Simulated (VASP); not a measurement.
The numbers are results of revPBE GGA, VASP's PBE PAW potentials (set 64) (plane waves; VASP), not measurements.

VASP ran on this input.

**INCAR**
```
ALGO  =  Normal
EDIFF  =  1E-6
ENCUT  =  180
GGA  =  RE
ISIF  =  2
ISMEAR  =  0
LASPH  =  .True.
LCHARG  =  .False.
LMAXMIX  =  4
LREAL  =  Auto
LWAVE  =  .False.
NELM  =  100
PREC  =  Accurate
SIGMA  =  0.272
SYSTEM  =  CoSb3
```

**KPOINTS**
```
Automatic
0
gamma
1 1 1
0 0 0
```

POSCAR:
```
CoSb3
8.0174830
 -0.5773502731   0.5773502731   0.5773502731
  0.5773502731  -0.5773502731   0.5773502731
  0.5773502731   0.5773502731  -0.5773502731
Co Sb
4 12
Cartesian
  0.2886751366   0.2886751366  -0.2886751366
  0.2886751366   0.2886751366   0.2886751366
  0.2886751366  -0.2886751366   0.2886751366
 -0.2886751366   0.2886751366   0.2886751366
 -0.1918534958   0.5773502731   0.3940531084
  0.7692037689   0.0000000000   0.1832971647
  0.1918534958   0.5773502731   0.3940531084
  0.3854967774   0.0000000000   0.1832971647
  0.3940531084  -0.1918534958   0.5773502731
  0.1832971647   0.7692037689  -0.0000000000
  0.3940531084   0.1918534958   0.5773502731
  0.1832971647   0.3854967774   0.0000000000
  0.5773502731   0.3940531084  -0.1918534958
  0.0000000000   0.1832971647   0.7692037689
  0.5773502731   0.3940531084   0.1918534958
 -0.0000000000   0.1832971647   0.3854967774
```

POTCAR, in this order: Co Sb (PBE.64 set). Program: vasp_std.

Question: What will the output report for the largest plane-wave count, number of space-group operations, FFT grid (NGX, NGY, NGZ)?

Answer: 
```
Quantity                                       Value
--------------------------------------  ------------
largest plane-wave count                        2171
number of space-group operations                  24
FFT grid (NGX, NGY, NGZ)                36 × 36 × 36
```

The structure comes from a computed database's CoSb3 entry, with the cell scaled up, so it is wider than CoSb3's equilibrium cell; how it stands against other phases isn't given here. The cell was not relaxed at this level. The k-mesh is coarse (spacing up to 0.96 per Å, 2π included), so energies and forces from this run may not be converged in it; the counts above are fixed by the setup. The run is one of a series of settings (ENCUT = 180, SIGMA = 0.272, KPOINTS 1×1×1 Γ-centred mesh against the base run), some of them coarse on purpose. The run is not spin-polarised, so no magnetic state was tried.
